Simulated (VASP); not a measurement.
OSZICAR of a VASP run on Cu3N (space group Pm-3m):

OSZICAR:
```
       N       E                     dE             d eps       ncg     rms          rms(c)
DAV:   1     0.289960203255E+03    0.28996E+03   -0.17801E+04   920   0.262E+03
DAV:   2     0.968545274888E+01   -0.28027E+03   -0.27301E+03   920   0.410E+02
DAV:   3    -0.241232974247E+02   -0.33809E+02   -0.32948E+02  1354   0.175E+02
DAV:   4    -0.253619189640E+02   -0.12386E+01   -0.12355E+01  1312   0.370E+01
DAV:   5    -0.253756622785E+02   -0.13743E-01   -0.13740E-01  1375   0.358E+00    0.165E+01
DAV:   6    -0.230465195209E+02    0.23291E+01   -0.57406E+01  1227   0.168E+02    0.106E+01
DAV:   7    -0.204424217854E+02    0.26041E+01   -0.12416E+01  1090   0.901E+01    0.272E+00
DAV:   8    -0.204779955168E+02   -0.35574E-01   -0.99579E-01  1314   0.815E+00    0.149E+00
DAV:   9    -0.204453901483E+02    0.32605E-01   -0.48061E-02  1300   0.335E+00    0.387E-01
DAV:  10    -0.204436382988E+02    0.17518E-02   -0.17874E-02  1244   0.250E+00    0.149E-01
DAV:  11    -0.204432611053E+02    0.37719E-03   -0.31395E-03  1484   0.902E-01    0.518E-02
DAV:  12    -0.204431810411E+02    0.80064E-04   -0.53148E-04  1534   0.249E-01    0.230E-02
DAV:  13    -0.204431830129E+02   -0.19719E-05   -0.43712E-05  1260   0.833E-02    0.671E-03
DAV:  14    -0.204431830018E+02    0.11149E-07   -0.19045E-06   811   0.159E-02
   1 F= -.20443183E+02 E0= -.20443484E+02  d E =-.204432E+02
       N       E                     dE             d eps       ncg     rms          rms(c)
DAV:   1    -0.204870000443E+02   -0.43817E-01   -0.67235E-01   941   0.174E+01    0.170E+00
DAV:   2    -0.204628259181E+02    0.24174E-01   -0.46695E-01   990   0.157E+01    0.797E-01
DAV:   3    -0.204446276578E+02    0.18198E-01   -0.91497E-02   990   0.748E+00    0.250E-01
DAV:   4    -0.204438809016E+02    0.74676E-03   -0.21554E-03  1350   0.474E-01    0.135E-01
DAV:   5    -0.204436757415E+02    0.20516E-03   -0.13770E-03  1585   0.769E-01    0.666E-02
DAV:   6    -0.204435455814E+02    0.13016E-03   -0.50164E-04  1498   0.369E-01    0.845E-03
DAV:   7    -0.204435481726E+02   -0.25911E-05   -0.43472E-05  1105   0.500E-02    0.439E-03
DAV:   8    -0.204435479427E+02    0.22986E-06   -0.23752E-06   936   0.195E-02
   2 F= -.20443548E+02 E0= -.20443849E+02  d E =-.364941E-03
       N       E                     dE             d eps       ncg     rms          rms(c)
DAV:   1    -0.204488535820E+02   -0.53054E-02   -0.80789E-02   927   0.610E+00    0.580E-01
DAV:   2    -0.204458381075E+02    0.30155E-02   -0.53671E-02   990   0.532E+00    0.264E-01
DAV:   3    -0.204438442058E+02    0.19939E-02   -0.10304E-02   990   0.250E+00    0.900E-02
DAV:   4    -0.204437434281E+02    0.10078E-03   -0.23189E-04  1371   0.188E-01    0.454E-02
DAV:   5    -0.204437165699E+02    0.26858E-04   -0.13228E-04  1617   0.230E-01    0.204E-02
DAV:   6    -0.204437043786E+02    0.12191E-04   -0.49552E-05  1506   0.101E-01    0.237E-03
DAV:   7    -0.204437048099E+02   -0.43134E-06   -0.39494E-06   883   0.144E-02
   3 F= -.20443705E+02 E0= -.20444005E+02  d E =-.521808E-03
```

Question: Which electronic solver shows in the log?

Answer: It is blocked Davidson (ALGO = Normal, or the opening steps of other solvers). The INCAR had ALGO = Normal.

Question: Can the final energy be trusted as converged?

Answer: The run converged. It stopped with EDIFF = 1E-6, NELM = 100, NSW = 60 and EDIFFG = -0.02 after 3 ionic steps (PBEsol GGA, plane waves, VASP's PBE PAW potentials (set 64)).

The structure comes from a computed database's Cu3N entry (Pm-3m); how it stands against other phases isn't given here. This run relaxes it. Symmetry was kept, so distortions that lower it aren't found. The start is the result of an earlier pass.
